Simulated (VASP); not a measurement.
Method: HSE06 screened hybrid (exact exchange on a k-mesh reduced by 3x3x1) with D3 dispersion (Becke-Johnson damping), VASP's PBE PAW potentials (set 64) (plane waves; VASP).

A VASP calculation is set up with these files.

File POSCAR:
```
WSe2, 1 layers
1
    3.2768710483    -0.0000000000    -0.0000000000
   -1.6384355242     2.8378532446     0.0000000000
   -0.0000000000    -0.0000000000    19.3806386603
W Se
1 2
Direct
  0.6666670000   0.3333330000   0.5000000000
  0.3333330000   0.6666670000   0.5868891973
  0.3333330000   0.6666670000   0.4131108027
```

### INCAR
```
SYSTEM = WSe2, 1 layers
PREC = Normal
ENCUT = 400
EDIFF = 1E-5
NELM = 50
ALGO = Normal
LREAL = .FALSE.
LASPH = .TRUE.
ISMEAR = 0
SIGMA = 0.05
GGA = PE
IVDW = 12
LMAXMIX = 6
LWAVE = .FALSE.
LCHARG = .FALSE.
NELMIN = 4
SYMPREC = 1E-4
HFSCREEN = 0.2
AEXX = 0.25
LHFCALC = .TRUE.
PRECFOCK = Fast
ISYM = 3
ISIF = 0
LVHAR = .TRUE.
NKREDX = 3
NKREDY = 3
```

**KPOINTS**
```
Automatic mesh
0
Gamma
12 12 1
0 0 0
```

POTCAR, in this order: W Se (PBE.64 set). Program: vasp_std. Read from the step before: WAVECAR.

The run wrote:

stdout:
```
 POSCAR found type information on POSCAR W Se
 POSCAR found :  2 types and       3 ions
 Reading from existing POTCAR
 Reading from existing POTCAR

 -----------------------------------------------------------------------------
|                                                                             |
|     EEEEEEE  RRRRRR   RRRRRR   OOOOOOO  RRRRRR      ###     ###     ###     |
|     E        R     R  R     R  O     O  R     R     ###     ###     ###     |
|     E        R     R  R     R  O     O  R     R     ###     ###     ###     |
|     EEEEE    RRRRRR   RRRRRR   O     O  RRRRRR       #       #       #      |
|     E        R   R    R   R    O     O  R   R                               |
|     E        R    R   R    R   O     O  R    R      ###     ###     ###     |
|     EEEEEEE  R     R  R     R  OOOOOOO  R     R     ###     ###     ###     |
|                                                                             |
|     Unsupported xc functional, please specify VDW_S6, VDW_S8, VDW_A1        |
|     and VDW_A2 in the INCAR file.                                           |
|                                                                             |
|       ---->  I REFUSE TO CONTINUE WITH THIS SICK JOB ... BYE!!! <----       |
|                                                                             |
 -----------------------------------------------------------------------------
```

VASP stops with an error: Unsupported xc functional, please specify VDW_S6, VDW_S8, VDW_A1 and VDW_A2 in the INCAR file. ----> I REFUSE TO CONTINUE WITH THIS SICK JOB ... BYE!!! <----

Exact exchange is summed on a reduced mesh (NKRED).

The cell is a sheet with vacuum, built from WSe2 (2H layered).
